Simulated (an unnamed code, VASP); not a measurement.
**CuPt (CuPt in the L11 ordering): VASP beside the unnamed code**

Wanted: the spread between two codes on one cell, functional and k mesh. The cell is generated by rule, not measured, and may not be a known phase. The cell is taken from a series of runs on this material, whose earlier steps may have relaxed, scaled, displaced or heated it; both programs get it as it stands.

Method: plane waves, with VASP 6.6.1 beside it; PBEsol, in the unnamed code.

The structure was built from a prototype and need not be the compound's stable phase.

**1. The structure**

Symmetry: R-3m, No. 166, trigonal system. The conventional cell has a = 2.692 Å, b = 2.692 Å, c = 12.803 Å, α = 90.00°, β = 90.00°, γ = 120.00°. Nearest to Cu lie 6 Pt at 2.64 Å and 6 Cu at 2.69 Å. Nearest to Pt lie 6 Cu at 2.64 Å and 6 Pt at 2.69 Å. Farther neighbours are not listed.

**2. VASP: relaxation of cell and atoms, PBEsol, pair 1**

The relaxed volume is the usual yardstick between codes: in a stiff, nearly cubic crystal its relative difference is about their pressure difference at one cell divided by the bulk modulus.

Lines of VASP's logs that name or quote its potential files are left out.

Contents of INCAR:

```
SYSTEM = CuPt
PREC = Accurate
ENCUT = 600
EDIFF = 1E-07
NELM = 120
ISMEAR = 1
SIGMA = 0.2
LREAL = .FALSE.
ALGO = Normal
GGA = PS
NBANDS = 16
LASPH = .TRUE.
LORBIT = 11
LWAVE = .FALSE.
LCHARG = .FALSE.
ISIF = 3
IBRION = 2
NSW = 80
EDIFFG = -0.005
GGA_COMPAT = .FALSE.
NELMIN = 4
KPAR = 2
```

Contents of POSCAR:

```
CuPt
1.0
    3.7330640000      1.8295060000      1.8295060000
    1.8295060000      3.7330640000      1.8295060000
    1.8295060000      1.8295060000      3.7330640000
Cu Pt
1 1
Direct
    0.0000000000      0.0000000000      0.0000000000
    0.5000000000      0.5000000000      0.5000000000
```

Contents of KPOINTS:

```
Automatic mesh
0
Gamma
12 12 12
0 0 0
```

The projector-augmented-wave data sets are Cu and Pt (PBE family, release 64).

Started as:

```console
mpirun -np 2 vasp_std
```

Numbers of over 12 decimals in the logs are rounded to 6 here.

The log of the run:

```text
[banner, memory and clock lines left out]
running    2 mpi-ranks, on    1 nodes
 distrk:  each k-point on    1 cores,    2 groups
 distr:  one band on    1 cores,    1 groups

 POSCAR found type information on POSCAR CuPt
 POSCAR found :  2 types and       2 ions
|                                                                             |
|               ----> ADVICE to this user running VASP <----                  |
|                                                                             |
|     You enforced a specific xc type in the INCAR file but a different       |
|     [... a line on the potential file left out ...]
|     I HOPE YOU KNOW WHAT YOU ARE DOING!                                     |
|                                                                             |

 LDA part: xc-table for (Slater+PW92), standard interpolation
 POSCAR, INCAR and KPOINTS ok, starting setup
 FFT: planning ... GRIDC
 FFT: planning ... GRID_SOFT
 FFT: planning ... GRID
 WAVECAR not read
 entering main loop
       N       E                     dE             d eps       ncg     rms          rms(c)
DAV:   1     0.122526171299E+03    0.12253E+03   -0.11486E+04  6376   0.208E+03
DAV:   2    -0.832726510101E+01   -0.13085E+03   -0.12339E+03  6256   0.327E+02
DAV:   3    -0.129647321416E+02   -0.46375E+01   -0.45097E+01  7648   0.681E+01
DAV:   4    -0.130204595983E+02   -0.55727E-01   -0.55702E-01  7072   0.623E+00
DAV:   5    -0.130224227558E+02   -0.19632E-02   -0.19631E-02  9056   0.127E+00    0.160E+01
DAV:   6    -0.128168740492E+02    0.20555E+00   -0.15608E+01  6088   0.135E+02    0.812E+00
DAV:   7    -0.116434136068E+02    0.11735E+01   -0.50365E+00  7632   0.106E+02    0.572E+00
DAV:   8    -0.116030880259E+02    0.40326E-01   -0.25241E-01  8792   0.102E+01    0.205E+00
DAV:   9    -0.115942792102E+02    0.88088E-02   -0.10764E-02  9664   0.300E+00    0.502E-01
DAV:  10    -0.115937280070E+02    0.55120E-03   -0.15780E-03  9376   0.140E+00    0.967E-02
DAV:  11    -0.115936893846E+02    0.38622E-04   -0.20326E-04  9248   0.507E-01    0.149E-02
DAV:  12    -0.115936896902E+02   -0.30558E-06   -0.18559E-05  9120   0.113E-01    0.877E-03
DAV:  13    -0.115936889161E+02    0.77403E-06   -0.32489E-06  8320   0.595E-02    0.167E-03
DAV:  14    -0.115936888270E+02    0.89121E-07   -0.15941E-07  4672   0.122E-02
   1 F= -.11593689E+02 E0= -.11594024E+02  d E =-.115937E+02
 curvature:   0.00 expect dE= 0.000E+00 dE for cont linesearch  0.000E+00
 trial: gam= 0.00000 g(F)=  0.138E-60 g(S)=  0.948E-04 ort = 0.000E+00 (trialstep = 0.100E+01)
 search vector abs. value=  0.948E-04
 bond charge predicted
       N       E                     dE             d eps       ncg     rms          rms(c)
DAV:   1    -0.115957376264E+02   -0.20487E-02   -0.30677E-02  6168   0.394E+00    0.362E-01
DAV:   2    -0.115943933296E+02    0.13443E-02   -0.12023E-02  6240   0.397E+00    0.193E-01
DAV:   3    -0.115939133522E+02    0.47998E-03   -0.62357E-03  7688   0.313E+00    0.171E-01
DAV:   4    -0.115936761014E+02    0.23725E-03   -0.51732E-04  7864   0.898E-01    0.641E-02
DAV:   5    -0.115936452497E+02    0.30852E-04   -0.77059E-05  9312   0.291E-01    0.452E-03
DAV:   6    -0.115936453189E+02   -0.69248E-07   -0.73474E-06  8712   0.425E-02    0.208E-03
DAV:   7    -0.115936453902E+02   -0.71318E-07   -0.79677E-08  4912   0.450E-03
   2 F= -.11593645E+02 E0= -.11593988E+02  d E =0.434368E-04
 trial-energy change:    0.000043  1 .order    0.000033   -0.000095    0.000161
 step:   0.3180(harm=  0.3705)  dis= 0.00000  next Energy=   -11.593704 (dE=-0.147E-04)
 bond charge predicted
       N       E                     dE             d eps       ncg     rms          rms(c)
DAV:   1    -0.115946714084E+02   -0.10261E-02   -0.14222E-02  6120   0.268E+00    0.249E-01
DAV:   2    -0.115940630914E+02    0.60832E-03   -0.57416E-03  6168   0.274E+00    0.133E-01
DAV:   3    -0.115938167829E+02    0.24631E-03   -0.28774E-03  7672   0.217E+00    0.114E-01
DAV:   4    -0.115937132475E+02    0.10354E-03   -0.23835E-04  7848   0.598E-01    0.415E-02
DAV:   5    -0.115937011797E+02    0.12068E-04   -0.26671E-05  9376   0.161E-01    0.370E-03
DAV:   6    -0.115937012589E+02   -0.79137E-07   -0.21075E-06  7744   0.153E-02    0.115E-03
DAV:   7    -0.115937012159E+02    0.42910E-07   -0.32997E-08  3968   0.183E-03
   3 F= -.11593701E+02 E0= -.11594038E+02  d E =-.123889E-04
 curvature:  -0.18 expect dE=-0.130E-05 dE for cont linesearch -0.602E-09
 trial: gam= 0.06893 g(F)=  0.255E-60 g(S)=  0.709E-05 ort = 0.557E-06 (trialstep = 0.864E+00)
 search vector abs. value=  0.762E-05
 reached required accuracy - stopping structural energy minimisation
```

Parts of OUTCAR (step 2):

```text
ion  position               nearest neighbor table
   1  0.000  0.000  0.000-   2 2.64   2 2.64   2 2.64   2 2.64   2 2.64   2 2.64
   2  0.500  0.500  0.500-   1 2.64   1 2.64   1 2.64   1 2.64   1 2.64   1 2.64

  LATTYP: Found a trigonal (rhomboedric) cell.
 ALAT       =     4.5420206116
 COS(alpha) =     0.8243557138

 Subroutine GETGRP returns: Found 12 space group operations
 (whereof 12 operations were pure point group operations)

The static configuration has the point symmetry D_3d.

 Found    189 irreducible k-points:

   k-points           NKPTS =    189   k-points in BZ     NKDIM =    189   number of bands    NBANDS=     16

   dimension x,y,z NGX =    36 NGY =   36 NGZ =   36
   dimension x,y,z NGXF=    72 NGYF=   72 NGZF=   72

   ENCUT  =  600.0 eV  44.10 Ry    6.64 a.u.   9.07  9.07  9.07*2*pi/ulx,y,z

   NELECT =      21.0000    total number of electrons

 k-points in reciprocal lattice and weights: Automatic mesh
   0.00000000  0.00000000  0.00000000       0.001
   0.08333333  0.00000000  0.00000000       0.003
   0.16666667  0.00000000  0.00000000       0.003
   0.25000000 -0.00000000  0.00000000       0.003
   0.33333333 -0.00000000  0.00000000       0.003
   0.41666667  0.00000000  0.00000000       0.003
   0.50000000 -0.00000000  0.00000000       0.002
   0.08333333  0.08333333  0.00000000       0.003
   0.16666667  0.08333333  0.00000000       0.007
[...]
-0.41666667  0.50000000  0.41666667       0.003
   0.50000000  0.50000000  0.50000000       0.001

 average (electrostatic) potential at core
       1 -61.1289       2 -64.4913

 E-fermi :   9.4718

 k-point     1 :       0.0000    0.0000    0.0000
  band No.  band energies     occupation
    ...
      8       7.6447      2.00000
      9       7.6447      2.00000
     10       9.0403      2.00929
     11       9.0403      2.00929
     12       9.0611      2.01340
     13      15.1292      0.00000
     14      24.8061      0.00000
     15      27.9651      0.00000
     16      28.4348      0.00000

 k-point     2 :       0.0833    0.0000    0.0000
  band No.  band energies     occupation
    ...
      7       6.7683      2.00000
      8       7.5548      2.00000
      9       7.6677      2.00000
     10       7.8219      2.00000
     11       8.9671      2.00208
     12      10.5125     -0.00000
     13      15.1946      0.00000
     14      25.1466      0.00000
     15      26.8686      0.00000
     16      27.9395      0.00000

 k-point     3 :       0.1667    0.0000    0.0000
  band No.  band energies     occupation
    ...
      7       6.8619      2.00000
      8       7.0154      2.00000
      9       7.4541      2.00000
     10       7.7618      2.00000
     11       8.7679      2.00001
     12      11.9552     -0.00000
     13      15.5105      0.00000
     14      23.4795      0.00000
     15      26.3270      0.00000
     16      27.2640      0.00000

  Total       -0.0026868     -0.0026868     -0.0026868      0.0067366      0.0067366      0.0067366
  in kB       -0.1605835     -0.1605835     -0.1605835      0.4026318      0.4026318      0.4026318
  external PRESSURE =      -0.1605835 kB  Pullay stress =       0.0000000 kB

  energy-cutoff  :      600.00
  volume of cell :       26.81
      direct lattice vectors                 reciprocal lattice vectors
     3.734265020  1.830310705  1.830310705     0.395224651 -0.129998035 -0.129998035
     1.830310705  3.734265020  1.830310705    -0.129998035  0.395224651 -0.129998035
     1.830310705  1.830310705  3.734265020    -0.129998035 -0.129998035  0.395224651

 POSITION                                       TOTAL-FORCE (eV/Angst)
 -----------------------------------------------------------------------------------
      0.00000      0.00000      0.00000         0.000000     -0.000000      0.000000
      3.69744      3.69744      3.69744        -0.000000      0.000000      0.000000
 -----------------------------------------------------------------------------------
    total drift:                                0.000000     -0.000000      0.000000

  FREE ENERGIE OF THE ION-ELECTRON SYSTEM (eV)
  ---------------------------------------------------
  free  energy   TOTEN  =       -11.5937012159 eV

  energy  without entropy=      -11.5947124880  energy(sigma->0) =      -11.59403831

 reached required accuracy - stopping structural energy minimisation

 total charge
# of ion       s       p       d       tot
------------------------------------------
    1        0.406   0.365   9.204   9.974
    2        0.689   0.653   8.074   9.417
--------------------------------------------------
tot          1.095   1.019  17.278  19.391

[... 3 further parts left out ...]
```

CONTCAR:

```
CuPt
   1.00000000000000
     3.7342650199927832    1.8303107048886529    1.8303107048886529
     1.8303107048886531    3.7342650199927832    1.8303107048886531
     1.8303107048886531    1.8303107048886531    3.7342650199927832
  Cu              Pt
     1     1
Direct
     0.0000000000000000    0.0000000000000000    0.0000000000000000
     0.5000000000000000    0.5000000000000000    0.5000000000000000
```

**3. The unnamed code: relaxation of cell and atoms, PBEsol, pair 1**

The unnamed code runs on its default PAW (the set named soft_2) files.

The same cell, functional, mesh and smearing now go to the unnamed code, which takes its cutoff from its data sets.

Contents of input.yaml:

```yaml
crystal:
  lattice:
    - [3.7330635722, 1.8295058928, 1.8295058928]
    - [1.8295058928, 3.7330635722, 1.8295058928]
    - [1.8295058928, 1.8295058928, 3.7330635722]
  atoms:
    - { symbol: Cu, position: [0.0, 0.0, 0.0] }
    - { symbol: Pt, position: [0.5, 0.5, 0.5] }
kpoints:
  mp_grid: { grid: [12, 12, 12] }
hamiltonian:
  xc: pbesol
scf:
  occupations: { method: methfessel_paxton, width: 0.2 }
output:
  forces: true
  stress: true
  eigenvalues: true
relax:
  adjacent_minimum: "off"
  f_tol: 0.001
  max_steps: 60
  cell: { stress_tol: 0.01 }
```

Started as:

```console
dft run input.yaml --threads 4 --pin off --max-ram 8192MiB --backend cpu --events-out ev --progress --plain --runs-dir out
```

The log of the run:

```text
basis.fft_grid_basis auto: the FFT boxes are laid along the combinations [[1, 0, -1], [0, 1, -1], [0, 0, 1]] of the cell's own vectors, 2.692, 2.692 and 4.542 Å long. The dense box has 18×18×32 points. Along the cell's own vectors, as sized, it would have 32×32×32, 3.16 times as many. Of the 12 symmetry operations that the crystal satisfies within crystal.symmetry.tolerance (time reversal apart; of a slab, those that [...]
Engine: dft, aarch64-unknown-linux-gnu
Pseudopotentials: kind: paw
Pseudopotential: Cu, paw, valence charge 19, recommended cutoff 420 eV (normal), Cu.paw
Pseudopotential: Pt, paw, valence charge 18, recommended cutoff 420 eV (normal), Pt.paw
Functional definition: PBEsol
  exchange = pbesol_x
  correlation = pbesol_c
Crystal: 2 atoms, lattice volume = 26.785 Å³
Basis set: ecut = 420 eV, 537 PW (Γ), FFT grids on a1−a3, a2−a3, a3, exchange–correlation on 36×36×64 points (8 copies of the dense FFT grid, shifted against one another)
Bands: 23, of which v1, the nominal top of the filled ones, is band 19 counted from 1 (18 counted from 0)
Symmetry: 12 space group operations
Space group: R-3m (ITA 166), of the structure as read, at distance tolerance 3.0e-5 Å
k-points: 189 of 1728
Non-local potential: Cu, projectors of the file, l = 0: 3, l = 1: 2, l = 2: 3, l = 3: 1
Non-local potential: Pt, projectors of the file, l = 0: 3, l = 1: 2, l = 2: 2, l = 3: 1
PAW form: soft (Blöchl's): semilocal exchange-correlation on the pseudo side does not see the compensation charge
PAW frozen core: Cu, regenerated for the run's functional, and the local potential with it (the file was generated under x = pbe(κ = 0.804, μ = 0.219515), c = pbe(β = 0.066725))
PAW frozen core: Pt, regenerated for the run's functional, and the local potential with it (the file was generated under x = pbe(κ = 0.804, μ = 0.219515), c = pbe(β = 0.066725))
PAW one-centre angular grid: Cu, 590 points (default); XC on 64 Gauss nodes
PAW one-centre angular grid: Pt, 590 points (default); XC on 64 Gauss nodes
Initial density: superposition of atomic densities (neutral atoms: chi_scale 0, normalization atom), corrected by the library's trained network
Initial wavefunctions: pseudopotential atomic-orbital guess
Functional: x = pbesol(κ = 0.804, μ = 0.123457), c = pbesol(β = 0.046)
SCF iter   1: F=—  HF=-18972.916774 eV  |F-HF|=—  |Δ(HF+E_count)|=         —  Δρ=1.31e-2  dr2=5.27e-2  ethr=1.77e-3  ⟨swp⟩=4.8  Hψ=16081  notcnv=0
preconditioner: auto → Kerker (q_TF=auto, 2.879 Å⁻¹)  [metal: Δε(μ)=0.060 eV  Ē_g=10.814 eV  σ=0.200 eV  W_gap=0.24  n_scr=14 (ndim 8)  ℏωp=32.9 eV  f_vac=0.000  D(μ)=0.42/eV (n_scr^D=2)]
SCF iter   2: F=—  HF=-18972.907788 eV  |F-HF|=—  |Δ(HF+E_count)|=   8.99e-3  S|Δr|=    0.00e0  Δρ=6.14e-3  dr2=2.07e-2  ethr=1.42e-4  ⟨swp⟩=2.0  Hψ=7970  notcnv=0
SCF iter   3: F=—  HF=-18972.904520 eV  |F-HF|=—  |Δ(HF+E_count)|=   3.27e-3  S|Δr|=    0.00e0  Δρ=2.51e-3  dr2=3.01e-3  ethr=5.59e-5  ⟨swp⟩=1.0  Hψ=4297  notcnv=0
SCF iter   4: F=—  HF=-18972.903760 eV  |F-HF|=—  |Δ(HF+E_count)|=   7.61e-4  S|Δr|=    0.00e0  Δρ=1.10e-3  dr2=6.63e-4  ethr=8.12e-6  ⟨swp⟩=2.0  Hψ=5430  notcnv=0
SCF iter   5: F=—  HF=-18972.903564 eV  |F-HF|=—  |Δ(HF+E_count)|=   1.96e-4  S|Δr|=    0.00e0  Δρ=2.36e-4  dr2=2.64e-5  ethr=1.79e-6  ⟨swp⟩=2.4  Hψ=6193  notcnv=0
SCF iter   6: F=—  HF=-18972.903559 eV  |F-HF|=—  |Δ(HF+E_count)|=   5.24e-6  S|Δr|=    0.00e0  Δρ=5.34e-5  dr2=5.31e-7  ethr=7.14e-8  ⟨swp⟩=2.1  Hψ=5808  notcnv=0
SCF iter   7: F=-18972.903559 eV  HF=-18972.903559 eV  |F-HF|=2.69e-8  |Δ(HF+E_count)|=   7.14e-8  S|Δr|=    0.00e0  Δρ=1.46e-5  dr2=4.65e-8  ethr=2.70e-10  ⟨swp⟩=5.9  Hψ=18637  notcnv=0
SCF 1 converged in 7 iterations: F = -18972.903559 eV  dr2 = 4.65e-8
  greatest PAW one-centre occupation: 1.000 electrons in one spin orbital (limit 2), on the Cu atom at site 0 (counted from 0), in its partial waves of l = 0
relax step   1: F+E_penalty+E_count = -18972.90355865 eV  Δ(F+E_penalty+E_count) = +0.000e0 eV  max|allowed force component| = 9.256e-29 eV/Å  Δτ_max = 0.0000 Å  P = -0.003 GPa  Ω = 26.785 Å³  (7 SCF iters, dr2 threshold 1.00e-7 eV, accepted)
[...]
relax step   2: F+E_penalty+E_count = -18972.90355944 eV  Δ(F+E_penalty+E_count) = -7.982e-7 eV  max|allowed force component| = 7.363e-29 eV/Å  Δτ_max = 0.0000 Å  P = -0.005 GPa  Ω = 26.785 Å³  energy of the carried Pulay correction = -1.860e-7 eV  (4 SCF iters, dr2 threshold 5.15e-9 eV, accepted)
[...]
relax step   3: F+E_penalty+E_count = -18972.90356021 eV  Δ(F+E_penalty+E_count) = -7.661e-7 eV  max|allowed force component| = 2.019e-28 eV/Å  Δτ_max = 0.0000 Å  P = +0.005 GPa  Ω = 26.784 Å³  energy of the carried Pulay correction = +5.115e-7 eV  (3 SCF iters, dr2 threshold 6.33e-10 eV, accepted)
[...]
relax step   4: F+E_penalty+E_count = -18972.90355864 eV  Δ(F+E_penalty+E_count) = +1.568e-6 eV  max|allowed force component| = 2.019e-28 eV/Å  Δτ_max = 0.0000 Å  P = +0.006 GPa  Ω = 26.784 Å³  stress off target by 5.61e-3 GPa  SCF on the basis re-selected at this cell (its energy is not comparable with the rows above)  (7 SCF iters)
basis re-selected at this cell: Δ(F+E_penalty+E_count) = +1.568e-6 eV, ΔP = +0.000 GPa vs the last step (what re-selecting the basis moved, of the pressure what is left beyond the Pulay correction that the steps carried, after the strain that the cell walked since its last selection, with what the two solves' SCF thresholds leave and, on support functions, any second-order correction that the steps lacked; it is no m [...]
SCF converged after 7 iterations
Stability not checked: this state was not tested for a lower state beside it, because cold or Methfessel-Paxton smearing, or corrected tetrahedra, fill the levels in a way that the test cannot read (fill_not_monotonic; see scf.lower_state_search)
Free energy (F): -18972.903559 eV
Harris-Foulkes:  -18972.903559 eV  (|F-HF|=7.28e-12)
Internal energy: -18972.904711 eV  (E = F + TS)
E sigma→0 (E₀):  -18972.903847 eV
Entropy (-TS):   0.001152 eV (0.576 meV/atom)
Fermi energy:    20.357830 eV
--- Per-component energies (eV) ---
  E_band       = -468.263571
  E_kinetic    = 939.186706
  E_local      = -5598.619944  (includes V_loc(G=0)·N_el)
  E_nonlocal   = 597.448270
  E_hartree    = 2378.865366
  E_xc         = -349.706998
  E_vxc        = -418.247474  (∫ρ·V_xc dr)
  E_paw        = -10945.483258  (= ΣΔE_a)
  E_vpaw       = -745.762299  (= ΣTr[D̂ρ^β])
  E_aug_tail   = 0.000427  (compensation charges beyond the density's cutoff)
  E_ewald      = -5995.088462
  E_core_change = 0.493183  (= ΣΔE_core)
  E_smearing   = 0.001152  (= −TS)
  E_closure    = -0.000000  (closes the sum)
  Σ components = -18972.903559   (vs F -18972.903559, Δ=0.00e0)
--- Forces (eV/Å), atoms counted from 1 ---
  atom   1  Cu    -0.00000000     0.00000000     0.00000000
  atom   2  Pt     0.00000000     0.00000000    -0.00000000
  max |Σ_I F_I| component: 4.04e-28 eV/Å
--- Stress (GPa, compression-positive) ---
        0.005605      -0.000001      -0.000001
       -0.000001       0.005605      -0.000001
       -0.000001      -0.000001       0.005605
  P = ⅓ Tr σ = 0.0056 GPa (0.056 kbar)
--- Band table (eV; the first three rows and the last of 189) ---
  k-point 0: bands = [... 15 lower, 18.5395, 18.5395, 19.9198, 19.9265, 19.9265, 26.0165, 35.6335, 38.7947]
  k-point 1: bands = [... 15 lower, 18.4486, 18.5630, 18.6972, 19.8532, 21.3867, 26.0814, 35.9736, 37.6762]
  k-point 2: bands = [... 15 lower, 17.9008, 18.3464, 18.6579, 19.6539, 22.8322, 26.3960, 34.3192, 37.1431]
  k-point 188: bands = [... 15 lower, 17.8904, 18.4321, 18.4321, 19.2322, 19.2322, 32.4699, 35.8110, 36.0614]
--- Relaxed structure (3 steps of the walk, 3 accepted, 1 SCFs on fresh bases) ---
  F+E_penalty+E_count = -18972.90355864 eV   max|allowed force component| = 2.019e-28 eV/Å   (the final SCF, on the basis selected at the relaxed cell)
  cell:  # Å, volume = 26.7841 Å³
    - [3.732642, 1.828929, 1.828929]
    - [1.828929, 3.732642, 1.828929]
    - [1.828929, 1.828929, 3.732642]
  atoms:
    - { symbol: Cu, position: [0, 0, 0] }
    - { symbol: Pt, position: [0.5, 0.5, 0.500000] }
```

Run time: 6.9 s. Hardware: 4 threads of Arm Neoverse V1, shared host; peak memory 0.42 GiB.

**4. Differences**

Known differences besides the potentials themselves: the data sets hold 37 valence electrons in the unnamed code (on its default PAW (the set named soft_2) files) and 21 in VASP; the cutoff is 420 eV in the unnamed code and 600 eV in VASP; the unnamed code makes its cores anew for this functional, VASP keeps those of its PBE data sets; the unnamed code adds a Pulay correction to the stress that steers its cell, VASP none. Total energies have different zeros and are not compared.

The two programs side by side:

| quantity | unnamed code | VASP | difference |
| --- | --- | --- | --- |
| volume (Å³) | 26.78 | 26.81 | -0.08 % |
| edge a after relaxation, in the typed setting (Å) | 4.541 | 4.544 | -0.06 % |

(Continued in part 2 of 2.)

[Lines on the potential files, build, host, timing and source positions are cut from VASP's logs without a mark.]

[Logs are printed without paths, hosts, clocks, repeated set-up lines and the standing remarks that a program may print on its own settings, such as how far it seeks lower states.]

[Hosts, paths, dates, database ids (printed as entryN), source tags and the programs' standing remarks are cut or masked in the printed files.]

[VASP runs that did not converge can be left out without a line of their own.]
